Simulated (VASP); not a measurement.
All values below come from r2SCAN meta-GGA, VASP's PBE PAW potentials (set 64) (plane waves; VASP 6.6.1).

VASP ran on this input.

KPOINTS:
```
Automatic mesh
0
Gamma
6 11 6
0 0 0
```

**INCAR**
```
LORBIT = 11
ALGO = Normal   # blocked Davidson
LMAXMIX = 4   # l cut-off of mixed one-centre charges
NEDOS = 601   # DOS grid
ISMEAR = -5
METAGGA = R2SCAN
LREAL = .FALSE.   # projection in real space or not
LMIXTAU = .TRUE.
SYSTEM = GeRh
NELM = 100   # most electronic steps
PREC = Accurate
ENCUT = 400   # plane-wave cut-off (eV)
LEFG = .TRUE.
ISIF = 2   # forces and stress, cell fixed
EDIFF = 1E-7
LASPH = .TRUE.
LCHARG = .FALSE.
LWAVE = .FALSE.
```

### KPOINTS_OPT
```
k-points along high-symmetry lines
5
Line-mode
Reciprocal
  0.000000   0.000000   0.000000 ! GAMMA
  0.500000   0.000000   0.000000 ! X

  0.500000   0.000000   0.000000 ! X
  0.500000   0.500000   0.000000 ! S

  0.500000   0.500000   0.000000 ! S
  0.000000   0.500000   0.000000 ! Y

  0.000000   0.500000   0.000000 ! Y
  0.000000   0.000000   0.000000 ! GAMMA

  0.000000   0.000000   0.000000 ! GAMMA
  0.000000   0.000000   0.500000 ! Z

  0.000000   0.000000   0.500000 ! Z
  0.500000   0.000000   0.500000 ! U

  0.500000   0.000000   0.500000 ! U
  0.500000   0.500000   0.500000 ! R

  0.500000   0.500000   0.500000 ! R
  0.000000   0.500000   0.500000 ! T

  0.000000   0.500000   0.500000 ! T
  0.000000   0.000000   0.500000 ! Z

  0.500000   0.000000   0.000000 ! X
  0.500000   0.000000   0.500000 ! U

  0.000000   0.500000   0.000000 ! Y
  0.000000   0.500000   0.500000 ! T

  0.500000   0.500000   0.000000 ! S
  0.500000   0.500000   0.500000 ! R
```

POSCAR:
```
GeRh
1.0
  5.6753616017   0.0000000000   0.0000000000
  0.0000000000   3.2636851842   0.0000000000
  0.0000000000   0.0000000000   6.4801529285
Ge Rh
4 4
Direct
  0.8077881877   0.7500000000   0.4379762598
  0.1922118123   0.2500000000   0.5620237402
  0.6922118123   0.2500000000   0.9379762598
  0.3077881877   0.7500000000   0.0620237402
  0.9960814488   0.7500000000   0.7964174167
  0.0039185512   0.2500000000   0.2035825833
  0.5039185512   0.2500000000   0.2964174167
  0.4960814488   0.7500000000   0.7035825833
```

POTCAR, in this order: Ge_d Rh_pv (PBE.64 set). Program: vasp_std.

For a metal the tetrahedron method with Blöchl corrections gives inexact stress and forces.

Problem. Predict the energy per atom (σ→0), band gap (over mesh and band path).

Solution. 
| Quantity | Result |
|---|---|
| energy per atom (σ→0) | -1887.6 kJ/mol of atoms |
| band gap (over mesh and band path) | none (metal, semimetal or under 0.01 eV) |

**OSZICAR**
```
...
DAV:  19    -0.156512830454E+03   -0.28524E-05   -0.20441E-07 11148   0.289E-03    0.645E-04
DAV:  20    -0.156512829618E+03    0.83644E-06   -0.94037E-08  7448   0.176E-03    0.236E-04
DAV:  21    -0.156512830325E+03   -0.70761E-06   -0.31242E-08  6944   0.115E-03    0.886E-05
DAV:  22    -0.156512829529E+03    0.79598E-06   -0.14612E-08  6839   0.760E-04    0.988E-05
DAV:  23    -0.156512829902E+03   -0.37234E-06   -0.38519E-09  6774   0.401E-04    0.621E-05
DAV:  24    -0.156512829987E+03   -0.84943E-07   -0.13802E-09  6754   0.244E-04
   1 F= -.15651283E+03 E0= -.15651283E+03  d E =0.000000E+00
       N       E                     dE             ncg
```

The structure comes from a computed database's GeRh entry (Pnma); how it stands against other phases isn't given here. It was relaxed first.
